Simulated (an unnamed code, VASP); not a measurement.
# Cross-check of Ge (Ge(110)) between VASP and the unnamed code

Wanted: the spread between two codes on one cell, functional and k mesh.

Calculated with the unnamed code; plane waves, with VASP 6.6.1 beside it; band structure at PBE.

## 1. The starting structure

The cell holds 18 atoms: 18 Ge. Cell: a = 4.216 Å, b = 5.963 Å, c = 32.160 Å, α = 90.0°, β = 90.0°, γ = 90.0°. It derives from Ge. As first built, before any earlier steps moved the atoms: 9 layers, strained by +3 % in the plane. Vacuum lies along c.

## 2. VASP: band structure, PBE

Levels along a path test the potential and the projectors away from the mesh points.

Lines of VASP's logs that name or quote its potential files are left out.

INCAR

```
SYSTEM = Ge
PREC = Normal
ENCUT = 320
EDIFF = 1E-06
NELM = 120
ISMEAR = 0
SIGMA = 0.03
LREAL = Auto
ALGO = Fast
GGA = PE
NBANDS = 54
LORBIT = 11
LWAVE = .FALSE.
LCHARG = .TRUE.
KPAR = 2
IDIPOL = 3
LDIPOL = .TRUE.
DIPOL = 0.5 0.5 0.5
LVHAR = .TRUE.
LVACPOTAV = .TRUE.
NEDOS = 1500
```

POSCAR

```
Ge
1.0
    4.2162293330      0.0000000000      0.0000000000
    0.0000000000      5.9626487047      0.0000000000
    0.0000000000      0.0000000000     32.1604852768
Ge
18
Direct
    0.7500000000      0.3925401888      0.7466269892
    0.2500000000      0.6074598112      0.7466269892
    0.2500000000      0.8822692302      0.6885354716
    0.7500000000      0.1177307698      0.6885354716
    0.7500000000      0.3791443428      0.6263051184
    0.2500000000      0.6208556572      0.6263051184
    0.2500000000      0.8776658311      0.5629562552
    0.7500000000      0.1223341689      0.5629562552
    0.7500000000      0.3786345883      0.5000000000
    0.2500000000      0.6213654117      0.5000000000
    0.2500000000      0.8776658311      0.4370437448
    0.7500000000      0.1223341689      0.4370437448
    0.7500000000      0.3791443428      0.3736948816
    0.2500000000      0.6208556572      0.3736948816
    0.2500000000      0.8822692302      0.3114645284
    0.7500000000      0.1177307698      0.3114645284
    0.7500000000      0.3925401888      0.2533730108
    0.2500000000      0.6074598112      0.2533730108
```

KPOINTS

```
Automatic mesh
0
Gamma
6 4 1
0 0 0
```

KPOINTS_OPT

```
Line mode
14
Line-mode
Reciprocal
  0.00000000   0.00000000   0.00000000 GAMMA
  0.50000000   0.00000000   0.00000000 X

  0.50000000   0.00000000   0.00000000 X
  0.50000000   0.50000000   0.00000000 S

  0.50000000   0.50000000   0.00000000 S
  0.00000000   0.50000000   0.00000000 Y

  0.00000000   0.50000000   0.00000000 Y
  0.00000000   0.00000000   0.00000000 GAMMA

  0.00000000   0.00000000   0.00000000 GAMMA
  0.50000000   0.50000000   0.00000000 S
```

Potentials, in the order of the species: Ge (PBE family, release 64).

Started as:

```
mpirun -np 4 vasp_std
```

Numbers of over 12 decimals in the logs are rounded to 6 here.

What it wrote:

```text
[banner, memory and clock lines left out]
running    4 mpi-ranks, on    1 nodes
 distrk:  each k-point on    2 cores,    2 groups
 distr:  one band on    1 cores,    2 groups

 POSCAR found type information on POSCAR Ge
 POSCAR found :  1 types and      18 ions
 LDA part: xc-table for (Slater+PW92), standard interpolation
 POSCAR, INCAR and KPOINTS ok, starting setup
 FFT: planning ... GRIDC
 FFT: planning ... GRID_SOFT
 FFT: planning ... GRID
 WAVECAR not read
 entering main loop
       N       E                     dE             d eps       ncg     rms          rms(c)
DAV:   1     0.281065870555E+03    0.28107E+03   -0.18031E+04  1304   0.678E+02
DAV:   2    -0.445406215551E+02   -0.32561E+03   -0.31311E+03  1724   0.144E+02
DAV:   3    -0.765576007942E+02   -0.32017E+02   -0.31375E+02  1592   0.474E+01
DAV:   4    -0.775938225249E+02   -0.10362E+01   -0.10311E+01  1746   0.926E+00
DAV:   5    -0.776186269042E+02   -0.24804E-01   -0.24791E-01  1746   0.132E+00    0.763E+00
RMM:   6    -0.771810276205E+02    0.43760E+00   -0.26189E-01  1387   0.128E+00    0.463E+00
RMM:   7    -0.769995566648E+02    0.18147E+00   -0.61007E-01  1520   0.206E+00    0.540E-01
RMM:   8    -0.769708374219E+02    0.28719E-01   -0.63486E-02  1550   0.738E-01    0.326E-01
RMM:   9    -0.769748692797E+02   -0.40319E-02   -0.16129E-02  1470   0.399E-01    0.896E-02
RMM:  10    -0.769757843136E+02   -0.91503E-03   -0.44758E-03  1685   0.182E-01    0.562E-02
RMM:  11    -0.769761814384E+02   -0.39712E-03   -0.13153E-03  1558   0.995E-02    0.202E-02
RMM:  12    -0.769763567638E+02   -0.17533E-03   -0.39942E-04  1666   0.477E-02    0.137E-02
RMM:  13    -0.769766496432E+02   -0.29288E-03   -0.16178E-04  1581   0.280E-02    0.877E-03
RMM:  14    -0.769767678107E+02   -0.11817E-03   -0.53017E-05  1614   0.157E-02    0.455E-03
RMM:  15    -0.769768403816E+02   -0.72571E-04   -0.28042E-05  1528   0.113E-02    0.252E-03
RMM:  16    -0.769768549003E+02   -0.14519E-04   -0.62601E-06  1318   0.520E-03    0.122E-03
RMM:  17    -0.769768784160E+02   -0.23516E-04   -0.40733E-06  1184   0.336E-03    0.886E-04
RMM:  18    -0.769769015713E+02   -0.23155E-04   -0.10729E-06  1033   0.187E-03    0.458E-04
RMM:  19    -0.769769137489E+02   -0.12178E-04   -0.54797E-07   847   0.126E-03    0.396E-04
RMM:  20    -0.769769236881E+02   -0.99392E-05   -0.43033E-07   661   0.101E-03    0.102E-04
RMM:  21    -0.769769246833E+02   -0.99519E-06   -0.72880E-08   481   0.777E-04
|                                                                             |
|           W    W    AA    RRRRR   N    N  II  N    N   GGGG   !!!           |
|           W    W   A  A   R    R  NN   N  II  NN   N  G    G  !!!           |
|           W    W  A    A  R    R  N N  N  II  N N  N  G       !!!           |
|           W WW W  AAAAAA  RRRRR   N  N N  II  N  N N  G  GGG   !            |
|           WW  WW  A    A  R   R   N   NN  II  N   NN  G    G                |
|           W    W  A    A  R    R  N    N  II  N    N   GGGG   !!!           |
|                                                                             |
|     Did not find any points to average over, which means that no vacuum     |
|     field-free region was found. Please increase the size of  your cell     |
|     in the dimension of the dipole correction to obtain accurate            |
|     workfunction values.                                                    |
|                                                                             |

   1 F= -.76976925E+02 E0= -.76974004E+02  d E =-.584158E-02
 Start KPOINTS_OPT (optional k-point list driver)
k-point batch [1-12\70]
       N       E                     dE             ncg
DAV:   1    -0.572102866319E+03   -0.70611E+04     1296
DAV:   2    -0.441424312344E+04   -0.38421E+04     1744
DAV:   3    -0.480749045934E+04   -0.39325E+03     1560
DAV:   4    -0.482058733630E+04   -0.13097E+02     1792
DAV:   5    -0.482084348014E+04   -0.25614E+00     1634
DAV:   6    -0.482085192948E+04   -0.84493E-02     1808
DAV:   7    -0.482085220994E+04   -0.28046E-03     1666
DAV:   8    -0.482085222215E+04   -0.12203E-04     1616
DAV:   9    -0.482085222277E+04   -0.62338E-06     1210
[...]
k-point batch [61-70\70]
       N       E                     dE             ncg
DAV:   1    -0.388064462707E+03   -0.11974E+05     1080
DAV:   2    -0.354071744687E+04   -0.31527E+04     1454
DAV:   3    -0.384440156742E+04   -0.30368E+03     1292
DAV:   4    -0.385360530945E+04   -0.92037E+01     1448
DAV:   5    -0.385380567230E+04   -0.20036E+00     1448
DAV:   6    -0.385381324627E+04   -0.75740E-02     1488
DAV:   7    -0.385381362947E+04   -0.38319E-03     1480
DAV:   8    -0.385381364660E+04   -0.17134E-04     1392
DAV:   9    -0.385381364743E+04   -0.83005E-06     1072
```

Parts of OUTCAR (step 2):

```text
ion  position               nearest neighbor table
   1  0.750  0.393  0.747-   2 2.47   2 2.47   4 2.49
   2  0.250  0.607  0.747-   1 2.47   1 2.47   3 2.49
   3  0.250  0.882  0.689-   2 2.49   4 2.53   4 2.53   6 2.54
   4  0.750  0.118  0.689-   1 2.49   3 2.53   3 2.53   5 2.54
   5  0.750  0.379  0.626-   4 2.54   8 2.55   6 2.55   6 2.55
   6  0.250  0.621  0.626-   3 2.54   7 2.55   5 2.55   5 2.55
   7  0.250  0.878  0.563-  10 2.54   6 2.55   8 2.56   8 2.56
   8  0.750  0.122  0.563-   9 2.54   5 2.55   7 2.56   7 2.56
   9  0.750  0.379  0.500-   8 2.54  12 2.54  10 2.56  10 2.56
  10  0.250  0.621  0.500-   7 2.54  11 2.54   9 2.56   9 2.56
  11  0.250  0.878  0.437-  10 2.54  14 2.55  12 2.56  12 2.56
  12  0.750  0.122  0.437-   9 2.54  13 2.55  11 2.56  11 2.56
  13  0.750  0.379  0.374-  16 2.54  12 2.55  14 2.55  14 2.55
  14  0.250  0.621  0.374-  15 2.54  11 2.55  13 2.55  13 2.55
  15  0.250  0.882  0.311-  18 2.49  16 2.53  16 2.53  14 2.54
  16  0.750  0.118  0.311-  17 2.49  15 2.53  15 2.53  13 2.54
  17  0.750  0.393  0.253-  18 2.47  18 2.47  16 2.49
  18  0.250  0.607  0.253-  17 2.47  17 2.47  15 2.49

  LATTYP: Found a simple orthorhombic cell.
 ALAT       =     4.2162293330
 B/A-ratio  =     1.4142135623
 C/A-ratio  =     7.6277836751

 Subroutine GETGRP returns: Found  8 space group operations
 (whereof  4 operations were pure point group operations)

The static configuration has the point symmetry C_2h.
 The point group associated with its full space group is D_2h.

 Found     12 irreducible k-points:

   k-points           NKPTS =     12   k-points in BZ     NKDIM =     12   number of bands    NBANDS=     54

   dimension x,y,z NGX =    18 NGY =   28 NGZ =  144
   dimension x,y,z NGXF=    36 NGYF=   56 NGZF=  288

   ENCUT  =  320.0 eV  23.52 Ry    4.85 a.u.   6.15  8.70 46.91*2*pi/ulx,y,z

   NELECT =      72.0000    total number of electrons

 k-points in reciprocal lattice and weights: Automatic mesh
   0.00000000  0.00000000  0.00000000       0.042
   0.16666667  0.00000000  0.00000000       0.083
   0.33333333  0.00000000  0.00000000       0.083
   0.50000000  0.00000000  0.00000000       0.042
   0.00000000  0.25000000  0.00000000       0.083
   0.16666667  0.25000000  0.00000000       0.167
   0.33333333  0.25000000  0.00000000       0.167
   0.50000000  0.25000000  0.00000000       0.083
   0.00000000  0.50000000  0.00000000       0.042
   0.16666667  0.50000000  0.00000000       0.083
   0.33333333  0.50000000  0.00000000       0.083
   0.50000000  0.50000000  0.00000000       0.042

 dipolmoment           0.000000      0.000000      0.000000 electrons x Angstroem

 average (electrostatic) potential at core
       1 -36.9713       2 -36.9713       3 -37.1574       4 -37.1574       5 -37.1759
       6 -37.1759       7 -37.1516       8 -37.1516       9 -37.1518      10 -37.1518
      11 -37.1516      12 -37.1516      13 -37.1759      14 -37.1759      15 -37.1574
      16 -37.1574      17 -36.9713      18 -36.9713

 E-fermi :  -0.4280

 k-point     1 :       0.0000    0.0000    0.0000
  band No.  band energies     occupation
    ...
     31      -1.4193      2.00000
     32      -1.2248      2.00000
     33      -1.0701      2.00000
     34      -0.8166      2.00000
     35      -0.6273      2.00000
     36      -0.2867      0.00000
     37      -0.2097      0.00000
     38       0.1551      0.00000
     39       0.2231      0.00000
     40       0.3314      0.00000
    ...

 k-point     2 :       0.1667    0.0000    0.0000
  band No.  band energies     occupation
    ...
     32      -1.8643      2.00000
     33      -1.5429      2.00000
     34      -1.3336      2.00000
     35      -0.6961      2.00000
     36      -0.6428      2.00000
     37      -0.0861      0.00000
     38       0.5721      0.00000
     39       1.1674      0.00000
     40       1.3388      0.00000
     41       1.6005      0.00000
    ...

 k-point     3 :       0.3333    0.0000    0.0000
  band No.  band energies     occupation
    ...
     32      -2.4277      2.00000
     33      -2.2909      2.00000
     34      -1.5833      2.00000
     35      -0.9838      2.00000
     36      -0.8721      2.00000
     37      -0.1000      0.00000
     38       0.2233      0.00000
     39       0.5043      0.00000
     40       0.7065      0.00000
     41       1.1814      0.00000
    ...

  Total       -7.7939437     -3.9973080     -0.6338885      0.0000000      0.0000000      0.0000000
  in kB      -15.4447827     -7.9212214     -1.2561382      0.0000000      0.0000000      0.0000000
  external PRESSURE =      -8.2073808 kB  Pullay stress =       0.0000000 kB

  energy-cutoff  :      320.00
  volume of cell :      808.51
      direct lattice vectors                 reciprocal lattice vectors
     4.216229333  0.000000000  0.000000000     0.237178749  0.000000000  0.000000000
     0.000000000  5.962648705  0.000000000     0.000000000  0.167710702  0.000000000
     0.000000000  0.000000000 32.160485277     0.000000000  0.000000000  0.031094058

 POSITION                                       TOTAL-FORCE (eV/Angst)
 -----------------------------------------------------------------------------------
      3.16217      2.34058     24.01189         0.000000     -0.016621      0.003011
      1.05406      3.62207     24.01189        -0.000000      0.016621      0.003011
      1.05406      5.26066     22.14363         0.000000      0.017282     -0.002632
      3.16217      0.70199     22.14363         0.000000     -0.017282     -0.002632
      3.16217      2.26070     20.14228         0.000000     -0.014249     -0.007717
      1.05406      3.70194     20.14228         0.000000      0.014249     -0.007717
      1.05406      5.23321     18.10495         0.000000     -0.006351     -0.005172
      3.16217      0.72944     18.10495         0.000000      0.006351     -0.005172
      3.16217      2.25767     16.08024         0.000000     -0.011108      0.000000
      1.05406      3.70498     16.08024        -0.000000      0.011108      0.000000
      1.05406      5.23321     14.05554        -0.000000     -0.006351      0.005172
      3.16217      0.72944     14.05554         0.000000      0.006351      0.005172
      3.16217      2.26070     12.01821         0.000000     -0.014249      0.007717
      1.05406      3.70194     12.01821         0.000000      0.014249      0.007717
      1.05406      5.26066     10.01685         0.000000      0.017282      0.002632
      3.16217      0.70199     10.01685         0.000000     -0.017282      0.002632
      3.16217      2.34058      8.14860         0.000000     -0.016621     -0.003011
      1.05406      3.62207      8.14860         0.000000      0.016621     -0.003011
 -----------------------------------------------------------------------------------
    total drift:                                0.000000      0.000000      0.000000

  FREE ENERGIE OF THE ION-ELECTRON SYSTEM (eV)
  ---------------------------------------------------
  free  energy   TOTEN  =       -76.9769246833 eV

  energy  without entropy=      -76.9710831072  energy(sigma->0) =      -76.97400390

 vacuum level on the upper side and lower side of the slab         4.174         4.174

 total charge
# of ion       s       p       d       tot
------------------------------------------
    1        1.184   1.094   0.041   2.319
    2        1.184   1.094   0.041   2.319
    3        1.165   1.134   0.053   2.352
    4        1.165   1.134   0.053   2.352
    5        1.161   1.125   0.048   2.333
    6        1.161   1.125   0.048   2.333
    7        1.153   1.134   0.047   2.333
    8        1.153   1.134   0.047   2.333
    9        1.151   1.139   0.048   2.338
   10        1.151   1.139   0.048   2.338
   11        1.153   1.134   0.047   2.333
   12        1.153   1.134   0.047   2.333
   13        1.161   1.125   0.048   2.333
   14        1.161   1.125   0.048   2.333
   15        1.165   1.134   0.053   2.352
   16        1.165   1.134   0.053   2.352
   17        1.184   1.094   0.041   2.319
   18        1.184   1.094   0.041   2.319
--------------------------------------------------
tot         20.953  20.226   0.847  42.027

[... 3 further parts left out ...]
```

The data set Ge keeps the semicore shell frozen, which is cheaper and a little less accurate.

(Part 1 of 2 ends here.)

[Lines on the potential files, build, host, timing and source positions are cut from VASP's logs without a mark.]

[Logs are printed without paths, hosts, clocks, repeated set-up lines and the standing remarks that a program may print on its own settings, such as how far it seeks lower states.]

[Hosts, paths, dates, database ids (printed as entryN), source tags and the programs' standing remarks are cut or masked in the printed files.]
